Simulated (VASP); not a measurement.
Wanted: the native input for a VASP 6.6.1 run.

```
Task                               : single point
Functional                         : HSE06
Potentials or basis                : VASP PAW PBE potentials, release 64 (O, S, Mg)
Cutoff                             : 520 eV
k mesh                             : 6 × 6 × 4
Occupations                        : gaussian, width 0.01 eV
Spin                               : no spin polarisation
Dipole correction                  : no
Exchange at q = 0                  : truncated
Grid for exact exchange (PRECFOCK) : Normal
Screening parameter                : 0.2079 1/A
Further INCAR settings             : ALGO = Normal; EDIFF = 1e-07; NBANDS = 16
```

Crystal: Mg2SO.

```
CELL_PARAMETERS angstrom
3.62717 0.00000 0.00000
-1.81359 3.14122 0.00000
0.00000 0.00000 6.07460
ATOMIC_POSITIONS crystal
O 0.66667 0.33333 0.99681
S 0.33333 0.66667 0.49519
Mg 0.66667 0.33333 0.67163
Mg 0.33333 0.66667 0.08638
```

The cell was built by a generator and needn't be a form met in nature.

The cell isn't the ideal one: uniaxial_z strain +2.6%.

The input as run:

POSCAR

```
Mg2SO
1.0
    3.6271708436      0.0000000000      0.0000000000
   -1.8135854218      3.1412220944      0.0000000000
    0.0000000000      0.0000000000      6.0745990000
O S Mg
1 1 2
Direct
    0.6666666667      0.3333333333     -0.0031920094
    0.3333333333      0.6666666667      0.4951880704
    0.6666666667      0.3333333333      0.6716288269
    0.3333333333      0.6666666667      0.0863751122
```

INCAR.step1

```
PREC = Accurate
ENCUT = 520
EDIFF = 1E-5
ISMEAR = 0
SIGMA = 0.01
LREAL = False
LASPH = True
NELM = 80
ALGO = Normal
ISIF = 2
LWAVE = True
NBANDS = 16
GGA = PE
```

INCAR.step2

```
PREC = Accurate
ENCUT = 520
EDIFF = 1E-7
ISMEAR = 0
SIGMA = 0.01
LREAL = False
LASPH = True
NELM = 80
ALGO = Normal
ISIF = 2
LWAVE = False
LCHARG = True
GGA = PE
LHFCALC = True
HFSCREEN = 0.2079
PRECFOCK = Normal
LELF = True
LVHAR = True
NBANDS = 16
ISTART = 1
```

KPOINTS

```
regular mesh
0
Gamma
  6 6 4
```

Potentials or basis: VASP PAW PBE potentials, release 64 (O, S, Mg).

Run with:

```console
$ cat potpaw_PBE.64/O/POTCAR potpaw_PBE.64/S/POTCAR potpaw_PBE.64/Mg/POTCAR > POTCAR
$ cp INCAR.step1 INCAR
$ mpirun -np 1 vasp_std > vasp.out
$ cp INCAR.step2 INCAR
$ mpirun -np 1 vasp_std > vasp.out
```

It gave:

| Property | Result |
| --- | --- |
| Pressure | -2.3 GPa |
| Largest force | 0.016 eV/Å |
| Band gap on the k mesh | 2.35 eV, direct |

Caveat: the PAW data sets were made with another functional, which shifts forces and pressure a little.

Wall time 50 min on 1 thread of Intel(R) Xeon(R) Platinum 8488C (Sapphire Rapids), on a shared host, peak memory 0.33 GiB.
